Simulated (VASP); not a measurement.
Data:

```xyz
6
Lattice="-3.1721 5.5662 2.7939 3.1721 -5.5662 2.7939 3.1721 5.5662 -2.7939" Properties=species:S:1:pos:R:3 pbc="T T T"
Si     0.0000     0.0000     4.1908
Si     0.0000     0.0000     1.3969
S      1.8941     4.2832     2.7939
S      1.2780     1.2830     0.0000
S      1.8941     6.8492     0.0000
S      1.2780    -1.2830     2.7939
```

Method: PBE GGA, VASP's PBE PAW potentials (set 64) (plane waves; VASP). Settings: PREC = Normal, EDIFF = 1E-5, 400 eV cut-off, 6×6×6 Γ-centred mesh, Gaussian smearing of 0.050 eV, potentials Si S.

Without a dispersion term in the relaxation, distances and binding between the weakly bound layers, chains or molecules are unreliable, and so is what depends on them.

Task: The ions are relaxed. Give the cell that the relaxation ends in.

Result: 
```xyz
6
Lattice="-3.1721 5.5662 2.7939 3.1721 -5.5662 2.7939 3.1721 5.5662 -2.7939" Properties=species:S:1:pos:R:3 pbc="T T T"
Si     0.0000     0.0000     4.1908
Si     0.0000     0.0000     1.3969
S      2.0209     4.4113     2.7939
S      1.1512     1.1549     0.0000
S      2.0209     6.7211     0.0000
S      1.1512    -1.1549     2.7939
```
Space group Ibam (72), at a tolerance of 0.03 Å.

Task: How much energy does the relaxation gain?

Result: The energy (σ→0) changes by -182.7 meV/atom, in 3 ionic steps.

The start puts the fractional coordinates of a computed database's SiS2 entry (Ibam) into a larger cell than the entry's. This stretches the Si–S bonds, and the energy gained comes from undoing that, so it isn't a property of the material. How the phase stands against others isn't given here. This run relaxes the ions in a fixed cell. Symmetry was kept, so distortions that lower it aren't found.
